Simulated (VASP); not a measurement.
# K2TaNbO6 in VASP: notebook, part 2 of 2

VASP 6.6.1. The steps go on from the part before.

## (3) Single point, PBEsol

Contents of INCAR:

```
PREC     = Accurate       # precision mode
ENCUT    = 700            # plane-wave cutoff, eV
EDIFF    = 1E-6           # SCF threshold, eV
ISMEAR   = -1             # smearing method
SIGMA    = 0.05           # smearing width, eV
LREAL    = Auto         
LASPH    = T              # aspherical terms in the spheres
NELM     = 120            # most SCF steps
ALGO     = Normal         # electronic algorithm
ISIF     = 2              # what is computed and relaxed
LWAVE    = F              # write WAVECAR
LCHARG   = F              # write CHGCAR
GGA      = PS             # functional
NBANDS   = 182            # bands
ISYM     = -1           
GGA_COMPAT= F
```

Contents of KPOINTS:

```
explicit points
1
Reciprocal
  0.25000000   0.25000000   0.25000000 1
```

Contents of POSCAR:

```
K2TaNbO6
1.0
    7.9867428844      0.0000000000      0.0000000000
    0.0000000000      7.9867428844      0.0000000000
    0.0000000000      0.0000000000      7.9867428844
K Nb Ta O
8 4 4 24
Direct
    0.9976140000      0.9979120000      0.9988530000
    0.9978590000      0.9977390000      0.4981710000
    0.9980200000      0.4979130000      0.9984530000
    0.9980860000      0.4984550000      0.4986820000
    0.4978540000      0.9984520000      0.9989190000
    0.4979830000      0.9982880000      0.4984190000
    0.4973400000      0.4977460000      0.9986970000
    0.4975810000      0.4982870000      0.4988200000
    0.2445490000      0.2415950000      0.2417910000
    0.2439410000      0.2444740000      0.7417770000
    0.2409720000      0.7415910000      0.2453700000
    0.7409520000      0.7444630000      0.2447640000
    0.2478020000      0.7448290000      0.7456780000
    0.7448540000      0.2448190000      0.2486200000
    0.7442380000      0.2477900000      0.7485970000
    0.7477790000      0.7477890000      0.7450610000
    0.2529530000      0.2537770000      0.0046490000
    0.2529410000      0.2537310000      0.5046990000
    0.2528020000      0.7536720000      0.0041000000
    0.2528200000      0.7536940000      0.5040980000
    0.7528610000      0.2526420000      0.0031820000
    0.7528670000      0.2526520000      0.5032080000
    0.7527770000      0.7526080000      0.0036040000
    0.7528150000      0.7525670000      0.5036080000
    0.0032530000      0.2536840000      0.2536430000
    0.0027660000      0.2526140000      0.7536260000
    0.0038120000      0.7537690000      0.2537990000
    0.0023400000      0.7526420000      0.7537010000
    0.5032600000      0.2536840000      0.2536640000
    0.5027750000      0.2525690000      0.7536580000
    0.5038470000      0.7537380000      0.2537880000
    0.5023750000      0.7526520000      0.7537040000
    0.2535060000      0.0043580000      0.2542520000
    0.2522560000      0.0033240000      0.7542230000
    0.2534140000      0.5043460000      0.2543620000
    0.2522570000      0.5033440000      0.7541880000
    0.7533420000      0.0033360000      0.2530880000
    0.7522940000      0.0024140000      0.7531320000
    0.7533570000      0.5033220000      0.2530910000
    0.7522990000      0.5024110000      0.7531290000
```

Potentials or basis: VASP PAW PBE potentials, release 64 (K_sv, Nb_sv, Ta_pv, O).

Launch:

```
$ cat potpaw_PBE.64/K_sv/POTCAR potpaw_PBE.64/Nb_sv/POTCAR potpaw_PBE.64/Ta_pv/POTCAR potpaw_PBE.64/O/POTCAR > POTCAR
$ mpirun -np 1 vasp_std > vasp.out
```

OUTCAR:

```text
PREC = Accurate
   ENCUT = 700
   EDIFF = 1E-6
   ISMEAR = -1
   LREAL = Auto
   LASPH = T
   NELM = 120
   ISIF = 2
   GGA = PS
   ISYM = -1

 ion  position               nearest neighbor table
   1  0.998  0.998  0.999-  23 2.77  28 2.77  38 2.77  37 2.82  27 2.82  34 2.82  19 2.82  21 2.82
                            26 2.82  25 2.88  17 2.89  33 2.89   9 3.38  14 3.46  15 3.47  16 3.48
   2  0.998  0.998  0.498-  27 2.76  37 2.77  24 2.77  20 2.82  33 2.82  22 2.82  38 2.83  25 2.83
                            28 2.83  26 2.88  34 2.88  18 2.89  10 3.40  16 3.44  14 3.46  13 3.46
   3  0.998  0.498  0.998-  26 2.77  21 2.77  40 2.77  36 2.82  17 2.82  39 2.82  25 2.82  28 2.82
                            23 2.82  19 2.88  27 2.89  35 2.89  11 3.38  13 3.46  16 3.47  15 3.48
   4  0.998  0.498  0.499-  25 2.77  39 2.77  22 2.77  24 2.82  18 2.82  35 2.82  40 2.83  27 2.83
                            26 2.83  28 2.88  36 2.88  20 2.88  11 3.41  10 3.43  13 3.43  16 3.44
   5  0.498  0.998  0.999-  19 2.77  34 2.77  32 2.77  30 2.82  31 2.82  33 2.82  38 2.83  17 2.83
                            23 2.83  21 2.88  37 2.88  29 2.88   9 3.41  12 3.43  14 3.43  15 3.44
   6  0.498  0.998  0.498-  33 2.76  31 2.76  20 2.77  29 2.83  18 2.83  24 2.83  37 2.83  32 2.83
                            34 2.83  38 2.87  22 2.88  30 2.88  14 3.43  10 3.43  15 3.44  16 3.44
   7  0.497  0.498  0.999-  17 2.76  36 2.77  30 2.77  29 2.82  35 2.82  32 2.82  19 2.83  40 2.83
                            21 2.83  23 2.88  39 2.88  31 2.89  12 3.40  15 3.44  13 3.46  14 3.46
   8  0.498  0.498  0.499-  35 2.76  18 2.76  29 2.77  20 2.83  31 2.83  30 2.83  36 2.83  22 2.83
                            39 2.83  40 2.87  32 2.88  24 2.88  13 3.43  12 3.43  16 3.44  15 3.44
   9  0.245  0.242  0.242-  17 1.90  33 1.90  25 1.93  29 2.07  35 2.10  18 2.10   1 3.38   5 3.41
[... 37 lines left out ...]
  39  0.753  0.503  0.253-  12 1.93  14 2.07   4 2.77   3 2.82   8 2.83   7 2.88
  40  0.752  0.502  0.753-  16 1.96  15 2.03   3 2.77   4 2.83   7 2.83   8 2.87

IMPORTANT INFORMATION: All symmetrisations will be switched off!
NOSYMM: (Re-)initialisation of all symmetry stuff for point group C_1.

----------------------------------------------------------------------------------------

                                     Primitive cell

  volume of cell :     509.4588

  direct lattice vectors                    reciprocal lattice vectors
     7.986742884  0.000000000  0.000000000     0.125207486  0.000000000  0.000000000
[... 157 lines left out ...]

 number of electron     312.0000061 magnetization

 Free energy of the ion-electron system (eV)
  ---------------------------------------------------
  ext. energy  EPLUGINS =         0.00000000
  ---------------------------------------------------
  free energy    TOTEN  =      -334.87773508 eV

  energy without entropy =     -334.87773508  energy(sigma->0) =     -334.87773508

 E-fermi :   3.4686     XC(G=0): -11.1007

 val. band max:        2.2333240997   @ k =   0.2500   0.2500   0.2500
 cond. band min:       5.1962513187   @ k =   0.2500   0.2500   0.2500
 fundamental gap:      2.9629272190
 Fermi energy:         3.4686106544

 k-point     1 :       0.2500    0.2500    0.2500
  band No.  band energies     occupation
      1     -52.2249      2.00000
      2     -52.2248      2.00000
      3     -52.1999      2.00000
      4     -52.1982      2.00000
      5     -31.6487      2.00000
      6     -31.6394      2.00000
[... 160 lines left out ...]
    167       6.8067      0.00000
    168       6.8237      0.00000
 [bands above 168 left out]

------------------------ aborting loop because EDIFF is reached ----------------------------------------

  FORCE on cell =-STRESS in cart. coord.  units (eV):
  Direction    XX          YY          ZZ          XY          YZ          ZX
  --------------------------------------------------------------------------------------
  -------------------------------------------------------------------------------------
  Total        0.6955844      0.6717368      0.7081267     -1.1174376     -1.1261900     -1.1532014
  in kB        2.1875164      2.1125188      2.2269602     -3.5141860     -3.5417112     -3.6266582
  external PRESSURE =       2.1756652 kB  Pullay stress =       0.0000000 kB

 VOLUME and BASIS-vectors are now :
 -----------------------------------------------------------------------------
  energy-cutoff  :      700.00
  volume of cell :      509.46
      direct lattice vectors                 reciprocal lattice vectors
     7.986742884  0.000000000  0.000000000     0.125207486  0.000000000  0.000000000
     0.000000000  7.986742884  0.000000000     0.000000000  0.125207486  0.000000000
     0.000000000  0.000000000  7.986742884     0.000000000  0.000000000  0.125207486

 POSITION                                       TOTAL-FORCE (eV/Angst)
 -----------------------------------------------------------------------------------
      7.96769      7.97007      7.97758         0.004661      0.002911      0.002185
      7.96964      7.96868      3.97876         0.003634      0.002549      0.002180
      7.97093      3.97670      7.97439         0.004237      0.003791      0.003314
      7.97146      3.98103      3.98284         0.006754      0.003755      0.001608
      3.97623      7.97438      7.97811         0.003795      0.003709      0.004285
      3.97726      7.97307      3.98074         0.004191      0.002855      0.003538
[... 32 lines left out ...]
      6.01687      4.01990      2.02137        -0.005126      0.053072     -0.002888
      6.00842      4.01263      6.01505        -0.002848     -0.027803      0.000168
 -----------------------------------------------------------------------------------
    total drift:                               -0.016793     -0.021769     -0.025107

  FREE ENERGIE OF THE ION-ELECTRON SYSTEM (eV)
  ---------------------------------------------------
  free  energy   TOTEN  =      -334.8777350804 eV

  energy  without entropy=     -334.8777350803  energy(sigma->0) =     -334.87773508
```

stdout:

```text
POSCAR found type information on POSCAR K NbTaO
 POSCAR found :  4 types and      40 ions
 scaLAPACK will be used
 -----------------------------------------------------------------------------
|                                                                             |
|                                                                             |
|     You enforced a specific xc type in the INCAR file but a different       |
|     I HOPE YOU KNOW WHAT YOU ARE DOING!                                     |
|                                                                             |
 -----------------------------------------------------------------------------

 LDA part: xc-table for (Slater+PW92), standard interpolation
 POSCAR, INCAR and KPOINTS ok, starting setup
 FFT: planning ... GRIDC
 FFT: planning ... GRID_SOFT
 FFT: planning ... GRID
 WAVECAR not read
 entering main loop
```

Run time: 2.9 min. Hardware: 1 thread of Intel Xeon 6975P-C (Granite Rapids), shared host; peak memory 0.75 GiB.

Results:

* Free energy: -334.8777 eV
* Pressure: 0.2 GPa
* Largest force: 0.118 eV/Å
* Band gap on the k mesh: 2.96 eV

Forces on the atoms (eV/Å):
```
K    0.005  0.003  0.002
K    0.004  0.003  0.002
K    0.004  0.004  0.003
K    0.007  0.004  0.002
K    0.004  0.004  0.004
K    0.004  0.003  0.004
K    0.002  0.002  0.003
K    0.004  0.003  0.001
Nb   0.011  0.013  0.009
Nb   0.006  0.010  0.011
Nb   0.009  0.014  0.012
Nb   0.009  0.010  0.007
Ta   0.030  0.066  0.058
Ta   0.060  0.065  0.030
Ta   0.062  0.031  0.025
Ta   0.023  0.031  0.064
O   -0.008 -0.007  0.002
O   -0.008 -0.005 -0.007
O   -0.002 -0.003  0.057
O   -0.002 -0.001 -0.110
O   -0.002 -0.002 -0.027
O   -0.002 -0.001 -0.029
O   -0.004 -0.007  0.053
O   -0.004 -0.006 -0.117
O    0.057 -0.006 -0.003
O    0.054 -0.007 -0.004
O    0.000 -0.009 -0.008
O   -0.024 -0.005 -0.001
O   -0.111 -0.003 -0.002
O   -0.116 -0.007 -0.003
O   -0.006 -0.006 -0.009
O   -0.026 -0.004 -0.001
O   -0.006 -0.001 -0.006
O   -0.006  0.052 -0.005
O   -0.007  0.001 -0.005
O   -0.006 -0.118 -0.003
O   -0.004 -0.117 -0.003
O   -0.002 -0.029  0.000
O   -0.005  0.053 -0.003
O   -0.003 -0.028  0.000
```

Caveat: the PAW data sets were made with another functional, which shifts forces and pressure a little; spin-orbit coupling is left out, which moves the levels of the heavy elements; a shifted mesh leaves out Γ, where band edges can lie.
